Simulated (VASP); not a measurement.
## CsH (space group Fm-3m): computed properties

These are r2SCAN meta-GGA, VASP's PBE PAW potentials (set 64) (plane waves; VASP) values and carry that method's errors.

```json
{
  "space_group": "Fm-3m (225)",
  "cell": "a = b = c = 6.3708 Å, α = β = γ = 90.00°",
  "volume_per_atom": "32.32 Å³/atom",
  "band gap (over mesh and band path)": "2.66 eV",
  "smallest direct gap (over mesh and band path)": "2.66 eV",
  "hill_bulk_modulus": "10.1 GPa",
  "hill_shear_modulus": "6.9 GPa",
  "Poisson's ratio": "0.222",
  "band_edge_character": "direct, L to L",
  "density": "3.44 g/cm³",
  "optical Γ-point spectrum (without LO–TO splitting)": "411 (×3) cm⁻¹",
  "C11": "25.8 GPa",
  "C12": "2.3 GPa",
  "C44": "4.8 GPa"
}
```

Space group Fm-3m (No. 225); a = 6.371 Å, b = 6.371 Å, c = 6.371 Å, α = 90.00°, β = 90.00°, γ = 90.00°

| atom | site | symmetry | x | y | z |
|---|---|---|---|---|---|
| Cs | 4a | m-3m | 0.0000 | 0.0000 | 0.0000 |
| H | 4b | m-3m | 0.5000 | 0.5000 | 0.5000 |
(The calculation used a cell of 2 atoms; values per cell refer to that cell.)

Unless said otherwise, spin-orbit coupling is left out, though it shifts the bands of the heavy elements here.

The structure comes from a computed database's CsH entry (Fm-3m); how it stands against other phases isn't given here. It was relaxed first. Symmetry was kept, so distortions that lower it aren't found.
